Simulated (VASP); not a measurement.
```
AgBr
1.0
    0.00000     2.88788     2.88788
    2.88788     0.00000     2.88788
    2.88788     2.88788     0.00000
Ag Br
1 1
Direct
  0.00000   0.00000   0.00000
  0.50000   0.50000   0.50000
```

Calculation: r2SCAN meta-GGA, VASP's PBE PAW potentials (set 64) (plane waves; VASP). Settings: 400 eV cut-off, 9×9×9 Γ-centred mesh, tetrahedra with Blöchl corrections, potentials Ag Br.

Task: Give the energies of bands 2 to 11 at the high-symmetry points, in eV from the valence-band maximum.

Result: 
| band | Γ | X | U | L | W |
|---|---|---|---|---|---|
| 2 | -2.70 | -4.24 | -4.14 | -5.18 | -4.16 |
| 3 | -2.70 | -2.96 | -4.09 | -4.14 | -3.90 |
| 4 | -2.70 | -2.84 | -3.76 | -4.14 | -3.90 |
| 5 | -2.69 | -2.84 | -2.56 | -2.41 | -2.32 |
| 6 | -2.69 | -2.54 | -2.36 | -2.41 | -2.29 |
| 7 | -1.96 | -2.32 | -2.16 | -2.07 | -2.23 |
| 8 | -1.96 | -2.32 | -1.93 | 0.00 | -2.23 |
| 9 | -1.96 | -2.20 | -1.16 | 0.00 | -1.41 |
| 10 | 1.24 | 2.18 | 3.51 | 4.29 | 4.26 |
| 11 | 10.42 | 7.45 | 7.30 | 7.12 | 7.83 |

The gap is indirect, 1.24 eV, from the valence maximum at L to the conduction minimum at Γ.

The compound is AgBr in the rock salt structure. It was relaxed first.
